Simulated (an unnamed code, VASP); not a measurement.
# One calculation of Pt2SeS, two programs

```
Pt Se S
1.0
     4.41594    0.00000    0.00000
    -2.20797    3.82432    0.00000
     0.00000    0.00000    4.63674
Pt Se S
2 1 1
Direct
  0.33333 0.66667 0.00000
  0.66667 0.33333 0.00000
  0.00000 0.00000 0.00000
  0.00000 0.00000 0.50000
```

Change from the starting cell: species swapped into the Na2LiN type (P6/mmm, No. 191).

Alike in both runs: task relaxation of cell and atoms; functional PBE; k mesh 6 × 6 × 4; occupations gaussian, width 0.1 eV; no spin polarisation.

|  | VASP | unnamed code |
| --- | --- | --- |
| version | VASP 6.6.1 | unnamed code |
| potentials or method | VASP PAW PBE potentials, release 64 (Pt, Se, S) | scalar-relativistic, plane waves, PAW |
| plane-wave cutoff (eV) | 600 | 420 |
| valence electrons in the cell | 32 | 58 |

The unnamed code gave:

```
gap on the k mesh at the Fermi level, each at its own relaxed structure (eV) : none
relaxed volume (Å³/atom)                                                     : 22.73
relaxed cell length with the largest relative difference (Å)                 : 5.005
energy change over the relaxation (meV/atom)                                 : -138
```

Estimate VASP's values.

gap on the k mesh at the Fermi level, each at its own relaxed structure (eV): none; relaxed volume (Å³/atom): 22.75; relaxed cell length with the largest relative difference (Å): 5.012; energy change over the relaxation (meV/atom): -137.

A gap of «none» marks a metal or a gap that the smearing closes. The two sets of potentials don't hold the same shells in valence.

Caveats: the volume moved by over 15 %. Spin-orbit coupling is left out, which matters for the levels of Pt.

Time and hardware:

- unnamed code: 13 s of wall time on 1 thread of an Intel Xeon Platinum 8375C (Ice Lake), started by `dft run input.yaml --threads 1 --pin off --max-ram 2048MiB --backend cpu --events-out ev --progress --plain --runs-dir out`.

Each time is that of a single run on a shared host, so it is rough. The unnamed code's time covers its whole relaxation, of 5 steps. The unnamed code was a development build.
